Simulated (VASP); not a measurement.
A convergence study with VASP on ZrS₂ (1T layered): one setting is varied, all else stays as given below, so the limit is that of these other settings.

```xyz
3
Lattice="1.8300 -3.1697 0.0000 1.8300 3.1697 0.0000 0.0000 0.0000 5.8200" Properties=species:S:1:pos:R:3 pbc="T T T"
Zr     0.0000     0.0000     0.0000
S      1.8300     1.0566     1.4550
S      1.8300    -1.0566     4.3650
```

Level of theory: PBE GGA, VASP's PBE PAW potentials (set 64) (plane waves; VASP). The tightest run used: 550 eV cut-off, 16×16×10 Γ-centred mesh, tetrahedra with Blöchl corrections, potentials Zr_sv S.

```
setting     E (eV/atom)  pressure (GPa)  largest force (eV/Å)  irreducible k-points
----------  -----------  --------------  --------------------  --------------------
3×3×2 mesh      -7.0724            2.17                 0.166                     6
4×4×2 mesh      -7.1072            1.85                 0.074                     8
5×5×3 mesh      -7.1237            1.62                 0.057                    12
```

**Question.** These are the cheaper rows. Estimate the results at 16×16×10 mesh, and how far the last row shown lies from them.

**Answer.** 
| quantity | tightest run | last row shown is off by |
|---|---|---|
| E (eV/atom) | -7.1326 | 0.0089 |
| pressure (GPa) | 1.45 | 0.17 |
| largest force (eV/Å) | 0.039 | 0.018 |

The compound is ZrS2 in the 1T layered structure. The cell was not relaxed at this level.
